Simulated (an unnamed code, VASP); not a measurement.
**Two plane-wave programs on AlSe**

```
CELL_PARAMETERS angstrom
0.00000 2.76656 2.76656
2.76656 0.00000 2.76656
2.76656 2.76656 0.00000
ATOMIC_POSITIONS crystal
Al 0.00000 0.00000 0.00000
Se 0.25000 0.25000 0.25000
```

The cell was built by a generator and needn't be a form met in nature.

Alike in both runs: functional PBE; k mesh 8 × 8 × 8; occupations fermi-dirac, width 0.05 eV; no spin polarisation.

The unnamed code relaxed the structure, and its values are those at the end. VASP's run is a single point on that final structure, the one shown.

|  | VASP | unnamed code |
| --- | --- | --- |
| version | VASP 6.6.1 | unnamed code |
| potentials or method | VASP PAW PBE potentials, release 64 (Al, Se) | PAW plane waves |
| plane-wave cutoff (eV) | 520 | 420 |
| valence electrons in the cell | 9 | 19 |

The unnamed code gave:

```
pressure (GPa) : 12.6
```

Which values does VASP return?

Pressure (GPa): 12.7.

With one functional, cell and mesh, what is left measures potentials, basis and numerics. The two sets of potentials don't hold the same shells in valence. The unnamed code warned: «stress_scf_threshold_loose».

Run times:

- unnamed code: 10 s of wall time on 2 threads of an Arm Neoverse V1, started by `dft run input.yaml --threads 2 --pin off --max-ram 3584MiB --backend cpu --events-out ev --progress --plain --runs-dir out`.

Each run was timed once on a host shared with other jobs, which can slow it. The unnamed code's time covers its whole relaxation. The unnamed code was a development build. These times show the scale of the cost.
